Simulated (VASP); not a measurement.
All values below come from LDA (Ceperley-Alder, Perdew-Zunger), VASP's LDA PAW potentials (set 64) (plane waves; VASP).

A VASP calculation is set up with these files.

### INCAR
```
! general
SYSTEM    =  SnS2
PREC      =  Accurate
ENCUT     =  400
LREAL     =  .FALSE.
LASPH     =  .TRUE.

! electronic loop
EDIFF     =  1E-8
NELM      =  100
ALGO      =  Normal
LMAXMIX   =  4

! smearing
ISMEAR    =  0
SIGMA     =  0.01

! output
LWAVE     =  .FALSE.
LCHARG    =  .FALSE.

! other
LEPSILON  =  .TRUE.
```

**POSCAR**
```
SnS2
1
    3.6300854223     0.0000000000     0.0000000000
   -1.8150427111     3.1437463846     0.0000000000
    0.0000000000     0.0000000000     5.7308328490
Sn S
1 2
Direct
 -0.0000000000   0.0000000000  -0.0000000000
  0.3333330000   0.6666670000   0.2561040203
  0.6666670000   0.3333330000   0.7438959797
```

**KPOINTS**
```
Automatic mesh
0
gamma
7 7 4
```

POTCAR, in this order: Sn_d S (LDA.64 set). Program: vasp_std.

Output of the run:

### OUTCAR
```


 HEAD OF MICROSCOPIC STATIC DIELECTRIC TENSOR (INDEPENDENT PARTICLE, excluding Hartree and local field effects)
 ------------------------------------------------------
          10.353284     0.000000     0.000000
           0.000000    10.353285     0.000000
           0.000000     0.000000     9.969319
 ------------------------------------------------------

 MACROSCOPIC STATIC DIELECTRIC TENSOR (including local field effects in DFT)
 ------------------------------------------------------
           9.569872     0.000000    -0.000000
           0.000000     9.569873     0.000000
          -0.000000     0.000000     7.671114
 ------------------------------------------------------

 PIEZOELECTRIC TENSOR (including local field effects)  for field in x, y, z        (e  Angst)
          XX          YY          ZZ          XY          YZ          ZX
  --------------------------------------------------------------------------------
  x     0.00000     0.00000     0.00000     0.00000     0.00000     0.00000
  y     0.00000     0.00000     0.00000     0.00000     0.00000     0.00000
  z     0.00000     0.00000     0.00000     0.00000     0.00000     0.00000

 PIEZOELECTRIC TENSOR (including local field effects)  for field in x, y, z        (C/m^2)
          XX          YY          ZZ          XY          YZ          ZX
  --------------------------------------------------------------------------------
  x     0.00000     0.00000     0.00000     0.00000     0.00000     0.00000
  y     0.00000     0.00000     0.00000     0.00000     0.00000     0.00000
  z     0.00000     0.00000     0.00000     0.00000     0.00000     0.00000

 BORN EFFECTIVE CHARGES (including local field effects) (in |e|, cummulative output)
 ---------------------------------------------------------------------------------
 ion    1
    1     4.95780     0.00000     0.00000
    2     0.00000     4.95780    -0.00000
    3     0.00000     0.00000     2.05587
 ion    2
    1    -2.47890    -0.00000     0.00000
    2    -0.00000    -2.47890     0.00000
    3    -0.00000     0.00000    -1.02794
 ion    3
    1    -2.47890    -0.00000     0.00000
    2    -0.00000    -2.47890     0.00000
    3     0.00000     0.00000    -1.02794
```
(Selected blocks of OUTCAR.)

The dielectric response may not be converged in the k-mesh; for small gaps it tends to come out too large.

The structure comes from a computed database's SnS2 entry (P-3m1); how it stands against other phases isn't given here. It was relaxed first, which changed the volume by -10 %.
